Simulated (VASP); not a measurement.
VASP runs on AsPt (a trial cell in the rocksalt structure, space group Fm-3m) share one base input (PBE GGA, plane waves, VASP's PBE PAW potentials (set 64)) and change the settings named in each case.

POSCAR:
```
AsPt
1
    0.0000000000     2.7473450000     2.7473450000
    2.7473450000     0.0000000000     2.7473450000
    2.7473450000     2.7473450000     0.0000000000
As Pt
1 1
Direct
  0.0000000000   0.0000000000   0.0000000000
  0.5000000000   0.5000000000   0.5000000000
```

**INCAR**
```
SYSTEM=AsPt
PREC=Accurate; ENCUT=400; LREAL=.FALSE.
LASPH=.TRUE.
EDIFF=1E-6; NELM=100; ALGO=Normal
LMAXMIX=6
ISMEAR=0; SIGMA=0.05
GGA=PE
ISIF=2
LWAVE=.FALSE.; LCHARG=.FALSE.
```

**KPOINTS**
```
K-points
0
G
8 8 8
0 0 0
```

POTCAR, in this order: As Pt (PBE.64 set). Program: vasp_std.

| change | E(σ→0) (eV/atom) | pressure (GPa) | electronic steps |
|---|---|---|---|
| base run | -5.3658 | -14.29 | 13 |
| EDIFF = 1E-2 | -5.3661 | -14.52 | 8 |
| EDIFF = 1E-3 | -5.3660 | -14.29 | 9 |
| EDIFF = 1E-4 | -5.3658 | -14.28 | 11 |
| EDIFF = 1E-5 | -5.3658 | -14.29 | 11 |
| EDIFF = 1E-8 | -5.3658 | -14.30 | 16 |

The structure was generated: AsPt was put into the rocksalt type (Fm-3m), which need not be its known phase. The cell was not relaxed at this level. The electron count is odd and the run is not spin-polarised, which forces a metal.
